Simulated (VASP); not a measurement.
# TiIn2 (P6/mmm) in VASP: further runs

The runs below take TiIn2 through single point, with PBE.

All numbers are computed with VASP 6.6.1; they aren't measurements. Logs are shortened: lines on timing, memory, paths and dates and some standing lists are left out, and cuts for length are marked.

## 1. The cell of the first run

It takes space group P6/mmm (No. 191, hexagonal). The conventional cell has a = 4.979 Å, b = 4.979 Å, c = 2.977 Å, α = 90.00°, β = 90.00°, γ = 120.00°. Ti (site symmetry 6/mmm) has 2 Ti at 2.98 Å and 12 In at 3.24 Å within 3.9 Å. Within 3.8 Å of In (site symmetry -6m2) lie 5 In at 2.87 to 2.98 Å and 6 Ti at 3.24 Å.

## 2. Single point, PBE

The input, INCAR:

```
SYSTEM = TiIn2
ALGO = Normal
EDIFF = 1E-6
ENCUT = 500
GGA = PE
GGA_COMPAT = .FALSE.
ISIF = 2
ISMEAR = -1
LASPH = .TRUE.
LCHARG = .FALSE.
LREAL = .FALSE.
LWAVE = .FALSE.
NBANDS = 26
NELM = 120
PREC = Accurate
SIGMA = 0.05
```

The input, KPOINTS:

```
k-points
0
G
  6 6 5
  0 0 0
```

The input, POSCAR:

```
TiIn2
1.0
    4.9790960246      0.0000000000      0.0000000000
   -2.4895480123      4.3120236452      0.0000000000
    0.0000000000      0.0000000000      2.9765250547
Ti In
1 2
Direct
    0.0000000000      0.0000000000      0.0000000000
    0.3333333333      0.6666666667      0.5000000000
    0.6666666667      0.3333333333      0.5000000000
```

Potentials or basis: VASP PAW PBE potentials, release 64 (Ti_sv, In_d).

On the command line:

```console
$ cat potpaw_PBE.64/Ti_sv/POTCAR potpaw_PBE.64/In_d/POTCAR > POTCAR
$ mpirun -np 1 vasp_std > vasp.out
```

OUTCAR:

```text
SYSTEM = TiIn2
   EDIFF = 1E-6
   ENCUT = 500
   GGA = PE
   ISIF = 2
   ISMEAR = -1
   LASPH = .TRUE.
   LREAL = .FALSE.
   NELM = 120
   PREC = Accurate

 ion  position               nearest neighbor table
   1  0.000  0.000  0.000-   2 3.24   3 3.24   2 3.24   3 3.24   3 3.24   3 3.24   2 3.24   2 3.24
                             3 3.24   3 3.24   2 3.24   2 3.24
   2  0.333  0.667  0.500-   3 2.87   3 2.87   3 2.87   1 3.24   1 3.24   1 3.24   1 3.24   1 3.24
                             1 3.24
   3  0.667  0.333  0.500-   2 2.87   2 2.87   2 2.87   1 3.24   1 3.24   1 3.24   1 3.24   1 3.24
                             1 3.24

  LATTYP: Found a hexagonal cell.
 ALAT       =     4.9790960246
 C/A-ratio  =     0.5978043083

  Lattice vectors:

 A1 = (   4.9790960246,   0.0000000000,   0.0000000000)
 A2 = (  -2.4895480123,   4.3120236452,   0.0000000000)
 A3 = (   0.0000000000,   0.0000000000,   2.9765250547)

Analysis of symmetry for initial positions (statically):
=====================================================================
 Subroutine PRICEL returns:
 Original cell was already a primitive cell.

 Routine SETGRP: Setting up the symmetry group for a
 hexagonal supercell.

 Subroutine GETGRP returns: Found 24 space group operations
 (whereof 24 operations were pure point group operations)
 out of a pool of 24 trial point group operations.

The static configuration has the point symmetry D_6h.

Analysis of symmetry for dynamics (positions and initial velocities):
=====================================================================
 Subroutine PRICEL returns:
 Original cell was already a primitive cell.

 Routine SETGRP: Setting up the symmetry group for a
 hexagonal supercell.

 Subroutine GETGRP returns: Found 24 space group operations
 (whereof 24 operations were pure point group operations)
 out of a pool of 24 trial point group operations.

The dynamic configuration has the point symmetry D_6h.

 Subroutine INISYM returns: Found 24 space group operations
 (whereof 24 operations are pure point group operations),
 and found     1 'primitive' translations

----------------------------------------------------------------------------------------

                                     Primitive cell

  volume of cell :      63.9059

  direct lattice vectors                    reciprocal lattice vectors
     4.979096025  0.000000000  0.000000000     0.200839670  0.115954837  0.000000000
    -2.489548012  4.312023645  0.000000000     0.000000000  0.231909675  0.000000000
     0.000000000  0.000000000  2.976525055     0.000000000  0.000000000  0.335962232

  length of vectors
     4.979096025  4.979096025  2.976525055     0.231909675  0.231909675  0.335962232

  position of ions in fractional coordinates (direct lattice)
     0.000000000  0.000000000  0.000000000
     0.333333333  0.666666667  0.500000000
     0.666666667  0.333333333  0.500000000

  ion indices of the primitive-cell ions
   primitive index   ion index
                 1           1
                 2           2
                 3           3

----------------------------------------------------------------------------------------

 KPOINTS: k-points

Automatic generation of k-mesh.
 Grid dimensions read from file:
 generate k-points for:    6    6    5

 Generating k-lattice:

  Cartesian coordinates                     Fractional coordinates (reciprocal lattice)
     0.033473278  0.019325806  0.000000000     0.166666667  0.000000000  0.000000000
     0.000000000  0.038651612  0.000000000     0.000000000  0.166666667  0.000000000
     0.000000000  0.000000000  0.067192446     0.000000000  0.000000000  0.200000000

  Length of vectors
     0.038651612  0.038651612  0.067192446

  Shift w.r.t. Gamma in fractional coordinates (k-lattice)
     0.000000000  0.000000000  0.000000000

 Subroutine IBZKPT returns following result:
 ===========================================

 Found     21 irreducible k-points:

 Following reciprocal coordinates:
            Coordinates               Weight
  0.000000  0.000000  0.000000      1.000000
  0.166667 -0.000000  0.000000      6.000000
  0.333333  0.000000  0.000000      6.000000
  0.500000 -0.000000  0.000000      3.000000
  0.166667  0.166667  0.000000      6.000000
  0.333333  0.166667  0.000000     12.000000
[... 13 lines left out ...]
  0.333333  0.166667  0.400000     24.000000
  0.333333  0.333333  0.400000      4.000000
   k-points           NKPTS =     21   k-points in BZ     NKDIM =     21   number of bands    NBANDS=     26
   number of dos      NEDOS =    301   number of ions     NIONS =      3
   total plane-waves  NPLWV =  31104
   dimension x,y,z NGX =    36 NGY =   36 NGZ =   24
   dimension x,y,z NGXF=    72 NGYF=   72 NGZF=   48
   ions per type =               1   2
   NGX,Y,Z   is equivalent  to a cutoff of  12.02, 12.02, 13.40 a.u.
   NGXF,Y,Z  is equivalent  to a cutoff of  24.04, 24.04, 26.81 a.u.
 SYSTEM =  TiIn2
   PREC   = accura    normal or accurate (medium, high low for compatibility)
   ISTART =      0    job   : 0-new  1-cont  2-samecut
   ICHARG =      2    charge: 1-file 2-atom 10-const
   ISPIN  =      1    spin polarized calculation?
   LNONCOLLINEAR =      F non collinear calculations
   LSORBIT =      F    spin-orbit coupling
   LASPH  =      T    aspherical Exc in radial PAW
   ENCUT  =  500.0 eV  36.75 Ry    6.06 a.u.   9.08  9.08  5.43*2*pi/ulx,y,z
   NELM   =    120;   NELMIN=  2; NELMDL= -5     # of ELM steps
   EDIFF  = 0.1E-05   stopping-criterion for ELM
   LREAL  =      F    real-space projection
   EDIFFG = 0.1E-04   stopping-criterion for IOM
   NSW    =      0    number of steps for IOM
   IBRION =     -1    ionic relax: 0-MD 1-quasi-New 2-CG
   NFREE  =      0    steps in history (QN), initial steepest desc. (CG)
   ISIF   =      2    stress and relaxation
   ISYM   =      2    0-nonsym 1-usesym 2-fastsym
   POTIM  = 0.5000    time-step for ionic-motion
   TEBEG  =    0.0;   TEEND  =   0.0 temperature during run
   PSTRESS=    0.0 pullay stress
   NELECT =      38.0000    total number of electrons
   NUPDOWN=      -1.0000    fix difference up-down
   EMIN   =  10.00;   EMAX   =-10.00  energy-range for DOS
   EFERMI =   0.00;   METHOD = LEGACY
   ISMEAR =    -1;   SIGMA  =   0.05  broadening in eV -4-tet -1-fermi 0-gaus
   EFERMI_NEDOS =   21; number of points for ismear=-14 and -15
   IALGO  =     38    algorithm
   IMIX   =      4    mixing-type and parameters
     AMIX     =   0.40;   BMIX     =  1.00
     AMIX_MAG =   1.60;   BMIX_MAG =  1.00
  volume/ion in A,a.u.               =      21.30       143.75
  Fermi-wavevector in a.u.,A,eV,Ry     =   1.376646  2.601484 25.785142  1.895154
  Thomas-Fermi vector in A             =   2.501872
   LORBIT       =      0    0 simple, 1 ext, 2 COOP (PROOUT), +10 PAW based schemes
   GGA     = PE    functional components
   LHFCALC =     F    Hartree Fock is set to
   AEXX    =    0.0000 exact exchange contribution
   IVDW    =     0    specifies the selected vdW correction
   LEPSILON=     F    determine dielectric tensor
   LRPA    =     F    only Hartree local field effects (RPA)
 non-spin polarized calculation
  energy-cutoff  :      500.00
  volume of cell :       63.91
 maximum number of plane-waves:      1641
   NGX = 19   NGY = 19   NGZ = 11

 number of electron      38.0000007 magnetization

 Free energy of the ion-electron system (eV)
  ---------------------------------------------------
  ext. energy  EPLUGINS =         0.00000000
  ---------------------------------------------------
  free energy    TOTEN  =       -12.68991449 eV

  energy without entropy =      -12.65103201  energy(sigma->0) =      -12.67047325

 E-fermi :   8.8741     XC(G=0): -11.0266

 val. band max:        8.8671140979   @ k =   0.3333   0.1667   0.2000
 cond. band min:       8.9031186045   @ k =   0.3333   0.0000   0.2000
 fundamental gap:      0.0360045066
 Fermi energy:         8.8740791077

 k-point     1 :       0.0000    0.0000    0.0000
  band No.  band energies     occupation
      1     -48.4410      2.00000
      2     -24.7660      2.00000
      3     -24.7660      2.00000
      4     -24.4175      2.00000
      5      -6.3021      2.00000
      6      -5.9794      2.00000
[... 18 lines left out ...]
     25      11.6679      0.00000
     26      12.7967      0.00000

 k-point     2 :       0.1667   -0.0000    0.0000
  band No.  band energies     occupation
      1     -48.4410      2.00000
      2     -24.7664      2.00000
      3     -24.7661      2.00000
      4     -24.4174      2.00000
      5      -6.2900      2.00000
      6      -6.0363      2.00000
[... 18 lines left out ...]
     25      12.4376      0.00000
     26      14.0058      0.00000

 k-point     3 :       0.3333    0.0000    0.0000
  band No.  band energies     occupation
      1     -48.4410      2.00000
      2     -24.7671      2.00000
      3     -24.7662      2.00000
      4     -24.4174      2.00000
      5      -6.2580      2.00000
      6      -6.1316      2.00000
[... 18 lines left out ...]
     25      14.1139      0.00000
     26      16.5817      0.00000

 k-point     4 :       0.5000   -0.0000    0.0000
  band No.  band energies     occupation
      1     -48.4410      2.00000
      2     -24.7674      2.00000
      3     -24.7662      2.00000
      4     -24.4175      2.00000
      5      -6.2202      2.00000
      6      -6.1944      2.00000
[... 18 lines left out ...]
     25      16.0036      0.00000
     26      16.0878      0.00000
[... 409 lines left out ...]
      1     -48.4142      2.00000
      2     -24.7392      2.00000
      3     -24.7389      2.00000
      4     -24.6655      2.00000
      5      -6.0348      2.00000
      6      -6.0091      2.00000
[... 18 lines left out ...]
     25      12.6669      0.00000
     26      13.1661      0.00000

 k-point    20 :       0.3333    0.1667    0.4000
  band No.  band energies     occupation
      1     -48.4142      2.00000
      2     -24.7395      2.00000
      3     -24.7391      2.00000
      4     -24.6654      2.00000
      5      -6.0815      2.00000
      6      -6.0496      2.00000
[... 18 lines left out ...]
     25      12.8371      0.00000
     26      13.8001      0.00000

 k-point    21 :       0.3333    0.3333    0.4000
  band No.  band energies     occupation
      1     -48.4143      2.00000
      2     -24.7394      2.00000
      3     -24.7394      2.00000
      4     -24.6654      2.00000
      5      -6.1149      2.00000
      6      -6.0647      2.00000
[... 18 lines left out ...]
     25      13.5151      0.00000
     26      15.0663      0.00000

------------------------ aborting loop because EDIFF is reached ----------------------------------------

  FORCE on cell =-STRESS in cart. coord.  units (eV):
  Direction    XX          YY          ZZ          XY          YZ          ZX
  --------------------------------------------------------------------------------------
  -------------------------------------------------------------------------------------
  Total        0.0041087      0.0041087      0.0023081     -0.0000000     -0.0000000      0.0000000
  in kB        0.1030075      0.1030075      0.0578672     -0.0000000     -0.0000000      0.0000000
  external PRESSURE =       0.0879607 kB  Pullay stress =       0.0000000 kB

 VOLUME and BASIS-vectors are now :
 -----------------------------------------------------------------------------
  energy-cutoff  :      500.00
  volume of cell :       63.91
      direct lattice vectors                 reciprocal lattice vectors
     4.979096025  0.000000000  0.000000000     0.200839670  0.115954837  0.000000000
    -2.489548012  4.312023645  0.000000000     0.000000000  0.231909675  0.000000000
     0.000000000  0.000000000  2.976525055     0.000000000  0.000000000  0.335962232

 POSITION                                       TOTAL-FORCE (eV/Angst)
 -----------------------------------------------------------------------------------
      0.00000      0.00000      0.00000        -0.000000      0.000000      0.000000
     -0.00000      2.87468      1.48826        -0.000000      0.000000     -0.000000
      2.48955      1.43734      1.48826         0.000000     -0.000000      0.000000
 -----------------------------------------------------------------------------------
    total drift:                                0.000000      0.000000     -0.000000

  FREE ENERGIE OF THE ION-ELECTRON SYSTEM (eV)
  ---------------------------------------------------
  free  energy   TOTEN  =       -12.6899144942 eV

  energy  without entropy=      -12.6510320065  energy(sigma->0) =      -12.67047325
```

It took 34 s on 1 thread of Intel Xeon 8481C, shared host; peak memory 0.19 GiB.

What came out:

- Free energy: -12.6899 eV
- Pressure: 0.0 GPa
- Band gap on the k mesh: zero (bands 19 and 20 overlap by 0.37 eV)

Levels at points of the mesh, in eV from the Fermi level:
```csv
k point,band 17,band 18,band 19,band 20,band 21,band 22
"(0.00, 0.00, 0.00)",-2.58,-2.12,-1.05,0.72,0.72,1.66
"(0.50, 0.00, 0.00)",-2.98,-2.32,-0.28,-0.01,1.53,1.66
```

Caveat: the k points lie up to 0.42 Å⁻¹ apart; spin-orbit coupling is left out, which moves the levels of the heavy elements.

## 3. Single point, PBE

This run uses another cell than the first one, of 20.98 Å³/atom.

The input, INCAR:

```
PREC = Accurate
ENCUT = 500
EDIFF = 1E-6
ISMEAR = -1
SIGMA = 0.05
LREAL = F
LASPH = T
NELM = 120
ALGO = Normal
ISIF = 2
LWAVE = F
LCHARG = F
GGA = PE
NBANDS = 26
GGA_COMPAT = F
```

The input, KPOINTS:

```
regular mesh
0
Gamma
  5 5 7
```

The input, POSCAR:

```
TiIn2
1.0
    4.9540750192      0.0000000000      0.0000000000
   -2.4770375096      4.2903548189      0.0000000000
    0.0000000000      0.0000000000      2.9615673899
Ti In
1 2
Direct
    0.0000000000      0.0000000000      0.0000000000
    0.3333333333      0.6666666667      0.5000000000
    0.6666666667      0.3333333333      0.5000000000
```

Potentials or basis: VASP PAW PBE potentials, release 64 (Ti_sv, In_d).

On the command line:

```console
$ cat potpaw_PBE.64/Ti_sv/POTCAR potpaw_PBE.64/In_d/POTCAR > POTCAR
$ mpirun -np 1 vasp_std > vasp.out
```

Wall time 28 s (1 thread of Intel Xeon 8481C, shared host); peak memory 0.19 GiB.

It converged, with:

```
Free energy            : -12.6457 eV
Pressure               : 1.2 GPa
Band gap on the k mesh : zero (bands 19 and 20 overlap by 0.44 eV)
```

Stress tensor (GPa, compression positive):
```
-0.17  0.00  0.00
 0.00 -0.17  0.00
 0.00  0.00  3.87
```

Levels at points of the mesh, in eV from the Fermi level:
| k point | band 16 | band 17 | band 18 | band 19 | band 20 | band 21 | band 22 | band 23 |
| --- | --- | --- | --- | --- | --- | --- | --- | --- |
| (0.00, 0.00, 0.00) | -2.58 | -2.58 | -2.03 | -0.97 | 0.79 | 0.79 | 1.76 | 1.76 |

Caveat: spin-orbit coupling is left out, which moves the levels of the heavy elements.

The gap in the log of VASP goes by the Fermi energy; the results here count the filled bands.